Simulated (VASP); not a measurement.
These are r2SCAN meta-GGA, VASP's PBE PAW potentials (set 64) (plane waves; VASP) values and carry that method's errors.

VASP input:

**KPOINTS**
```
K-points
0
gamma
14 14 14
```

INCAR:
```
# general
SYSTEM  = W
PREC    = Accurate
ENCUT   = 400   # plane-wave cut-off (eV)
LREAL   = .False.
LASPH   = .True.   # aspherical one-centre terms

# electronic loop
EDIFF   = 1E-6
NELM    = 100   # most electronic steps
ALGO    = Normal   # blocked Davidson
LMAXMIX = 6   # l cut-off of mixed one-centre charges
LMIXTAU = .True.

# smearing
ISMEAR  = 1
SIGMA   = 0.1   # width (eV)

# functional
METAGGA = R2SCAN

# ions
IBRION  = 2
NSW     = 60
ISIF    = 3
EDIFFG  = -0.01

# output
LWAVE   = .False.
LCHARG  = .False.
```

### POSCAR
```
W
1
   -0.0000000000     2.0110908222     2.0110908222
    2.0110908222     0.0000000000     2.0110908222
    2.0110908222     2.0110908222    -0.0000000000
W
1
Direct
  0.0000000000   0.0000000000   0.0000000000
```

POTCAR, in this order: W_sv (PBE.64 set). Program: vasp_std.

The run wrote:

**OSZICAR**
```
       N       E                     dE             d eps       ncg     rms          rms(c)
DAV:   1     0.253136651059E+02    0.25314E+02   -0.71286E+03  2320   0.124E+03
DAV:   2    -0.537639721474E+02   -0.79078E+02   -0.76665E+02  2453   0.304E+02
DAV:   3    -0.551013257267E+02   -0.13374E+01   -0.13197E+01  2631   0.406E+01
DAV:   4    -0.551088244486E+02   -0.74987E-02   -0.74972E-02  2414   0.323E+00
DAV:   5    -0.551088875361E+02   -0.63087E-04   -0.63088E-04  2561   0.300E-01    0.210E+01
DAV:   6    -0.503062460960E+02    0.48026E+01   -0.22848E+00  2372   0.220E+01    0.413E+00
DAV:   7    -0.509298100392E+02   -0.62356E+00   -0.16491E-01  2303   0.496E+00    0.256E+00
DAV:   8    -0.505229588446E+02    0.40685E+00   -0.38399E-01  2336   0.823E+00    0.254E+00
DAV:   9    -0.507627153093E+02   -0.23976E+00   -0.98867E-02  2519   0.289E+00    0.132E+00
DAV:  10    -0.507923335389E+02   -0.29618E-01   -0.82804E-03  2324   0.115E+00    0.670E-01
DAV:  11    -0.507956499403E+02   -0.33164E-02   -0.28961E-03  2396   0.717E-01    0.662E-02
DAV:  12    -0.507954587413E+02    0.19120E-03   -0.23937E-04  2339   0.209E-01    0.448E-02
DAV:  13    -0.507956389565E+02   -0.18022E-03   -0.67496E-05  2321   0.108E-01    0.205E-02
DAV:  14    -0.507956088369E+02    0.30120E-04   -0.12553E-05  2366   0.456E-02    0.144E-02
DAV:  15    -0.507956247583E+02   -0.15921E-04   -0.30260E-06  2426   0.254E-02    0.529E-03
DAV:  16    -0.507956238539E+02    0.90443E-06   -0.94422E-07  1356   0.110E-02
   1 F= -.50795624E+02 E0= -.50795781E+02  d E =-.507956E+02
```

File OUTCAR:
```
------------------------ aborting loop because EDIFF is reached ----------------------------------------
  FORCE on cell =-STRESS in cart. coord.  units (eV):
  Direction    XX          YY          ZZ          XY          YZ          ZX
  --------------------------------------------------------------------------------------
  Total       -0.0043704     -0.0043704     -0.0043704      0.0000000     -0.0000000      0.0000000
  in kB       -0.4304344     -0.4304344     -0.4304344      0.0000000     -0.0000000      0.0000000
  external PRESSURE =      -0.4304344 kB  Pullay stress =       0.0000000 kB
  volume of cell :       16.27
      direct lattice vectors                 reciprocal lattice vectors
     0.000000000  2.011090822  2.011090822    -0.248621293  0.248621293  0.248621293
     2.011090822  0.000000000  2.011090822     0.248621293 -0.248621293  0.248621293
     2.011090822  2.011090822  0.000000000     0.248621293  0.248621293 -0.248621293
 POSITION                                       TOTAL-FORCE (eV/Angst)
 -----------------------------------------------------------------------------------
      0.00000      0.00000      0.00000        -0.000000      0.000000      0.000000
 -----------------------------------------------------------------------------------
    total drift:                               -0.000000     -0.000000     -0.000000
  FREE ENERGIE OF THE ION-ELECTRON SYSTEM (eV)
  ---------------------------------------------------
  free  energy   TOTEN  =       -50.7956238539 eV

  energy  without entropy=      -50.7960940455  energy(sigma->0) =      -50.79578058

 reached required accuracy - stopping structural energy minimisation
```
(Selected blocks of OUTCAR.)

The structure comes from a measured W entry (Fm-3m) of the Crystallography Open Database, whose conditions weren't checked. This is fcc tungsten, not the stable bcc phase, and symmetry keeps the cell cubic, so a converged relaxation doesn't show that it is stable. It was relaxed first. The start is the result of an earlier pass.
